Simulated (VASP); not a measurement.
A convergence study with VASP on Ge (diamond): a few settings are varied, all else stays as given below, so the limit is that of these other settings. The cell's lengths are 1 % over those of the tabulated start and one atom is moved, so it is off equilibrium.

```
Ge
1.0
    0.00000     2.85729     2.85729
    2.85729     0.00000     2.85729
    2.85729     2.85729     0.00000
Ge
2
Cartesian
  0.00000   0.00000   0.00000
  1.48924   1.42864   1.42864
```

Computed with PBE GGA, VASP's PBE PAW potentials (set 64) (plane waves; VASP). The last row used: 550 eV cut-off, 7×7×7 Γ-centred mesh, Gaussian smearing of 0.050 eV, potentials Ge_d.

| setting | E (eV/atom) | pressure (GPa) | largest force (eV/Å) | electronic steps |
|---|---|---|---|---|
| ALGO = Normal, EDIFF = 1E-2 | -4.4957 | -5.37 | 0.645 | 8 |
| ALGO = Normal, EDIFF = 1E-3 | -4.4958 | -0.64 | 0.640 | 9 |
| ALGO = Normal, EDIFF = 1E-4 | -4.4958 | -0.65 | 0.639 | 9 |
| ALGO = Normal, EDIFF = 1E-5 | -4.4958 | 1.46 | 0.639 | 11 |
| ALGO = Normal, EDIFF = 1E-6 | -4.4958 | 1.67 | 0.639 | 12 |
| ALGO = Normal, EDIFF = 1E-7 | -4.4958 | 1.68 | 0.639 | 13 |
| ALGO = Normal, EDIFF = 1E-8 | -4.4958 | 1.66 | 0.639 | 14 |
| ALGO = Normal, EDIFF = 1E-9 | -4.4958 | 1.66 | 0.639 | 17 |
| ALGO = Fast, EDIFF = 1E-2 | -4.4957 | -4.61 | 0.647 | 8 |
| ALGO = Fast, EDIFF = 1E-3 | -4.4958 | 3.19 | 0.645 | 9 |
| ALGO = Fast, EDIFF = 1E-4 | -4.4958 | 1.63 | 0.640 | 10 |
| ALGO = Fast, EDIFF = 1E-5 | -4.4958 | 2.30 | 0.639 | 11 |
| ALGO = Fast, EDIFF = 1E-6 | -4.4958 | 1.71 | 0.639 | 13 |
| ALGO = Fast, EDIFF = 1E-7 | -4.4958 | 1.67 | 0.639 | 15 |
| ALGO = Fast, EDIFF = 1E-8 | -4.4958 | 1.66 | 0.639 | 15 |
| ALGO = Fast, EDIFF = 1E-9 | -4.4958 | 1.66 | 0.639 | 17 |
| ALGO = All, EDIFF = 1E-2 | -4.4950 | 1.46 | 0.626 | 8 |
| ALGO = All, EDIFF = 1E-3 | -4.4958 | 1.46 | 0.638 | 10 |
| ALGO = All, EDIFF = 1E-4 | -4.4958 | 1.73 | 0.636 | 11 |
| ALGO = All, EDIFF = 1E-5 | -4.4958 | 1.66 | 0.639 | 13 |
| ALGO = All, EDIFF = 1E-6 | -4.4958 | 1.66 | 0.639 | 14 |
| ALGO = All, EDIFF = 1E-7 | -4.4958 | 1.68 | 0.639 | 16 |
| ALGO = All, EDIFF = 1E-8 | -4.4958 | 1.67 | 0.639 | 17 |
| ALGO = All, EDIFF = 1E-9 | -4.4958 | 1.66 | 0.639 | 21 |

Left out are rungs that failed or repeat a setting and relaxations that didn't move; long series are thinned to 24 rows.

The compound is Ge in the diamond structure. The cell was not relaxed at this level, it is distorted from the ideal structure.
